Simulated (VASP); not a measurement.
Calculation: PBEsol GGA, VASP's PBE PAW potentials (set 64) (plane waves; VASP).

A VASP calculation is set up with these files.

### POSCAR
```
Ge
1
   -0.0000000000     2.8358140393     2.8358140393
    2.8358140393     0.0000000000     2.8358140393
    2.8358140393     2.8358140393     0.0000000000
Ge
2
Direct
  0.5000000000   0.5000000000   0.5000000000
  0.7500000000   0.7500000000   0.7500000000
```

### INCAR
```
! general
SYSTEM  = Ge
PREC    = Accurate
ENCUT   = 480
LREAL   = .False.
LASPH   = .True.   ! aspherical one-centre terms

! electronic loop
EDIFF   = 1E-6   ! SCF stop (eV)
NELM    = 100   ! most electronic steps
ALGO    = Normal   ! blocked Davidson
LMAXMIX = 4

! smearing
ISMEAR  = 1
SIGMA   = 0.1

! functional
GGA     = PS

! ions
IBRION  = 2   ! conjugate gradients
NSW     = 60   ! most ionic steps
ISIF    = 3   ! ions, shape and volume
EDIFFG  = -0.01

! output
LWAVE   = .False.
LCHARG  = .False.
```

### KPOINTS
```
Automatic mesh
0
Gamma
10 10 10
0 0 0
```

POTCAR, in this order: Ge_d (PBE.64 set). Program: vasp_std.

Problem. What does the run give for the energy per atom (σ→0) and band gap (on the k-mesh)?

Solution. 
```
Quantity                                                    Result
------------------------  ----------------------------------------
energy per atom (σ→0)                               -4.935 eV/atom
band gap (on the k-mesh)  none (metal, semimetal or under 0.01 eV)
```

**OSZICAR**
```
...
   2 F= -.98707554E+01 E0= -.98707662E+01  d E =-.593938E-05
       N       E                     dE             d eps       ncg     rms          rms(c)
DAV:   1    -0.987091016531E+01   -0.15410E-03   -0.21013E-03  2242   0.950E-01    0.717E-02
DAV:   2    -0.987080002031E+01    0.11015E-03   -0.15907E-04  2196   0.263E-01    0.355E-02
DAV:   3    -0.987076472026E+01    0.35300E-04   -0.59911E-05  2226   0.143E-01    0.836E-03
DAV:   4    -0.987076123828E+01    0.34820E-05   -0.68652E-06  1780   0.552E-02    0.167E-03
DAV:   5    -0.987076125162E+01   -0.13343E-07   -0.48281E-07   854   0.142E-02
   3 F= -.98707613E+01 E0= -.98707724E+01  d E =-.117761E-04
```

The compound is Ge in the diamond structure. This run relaxes it. Symmetry was kept, so distortions that lower it aren't found. The start is the result of an earlier pass.
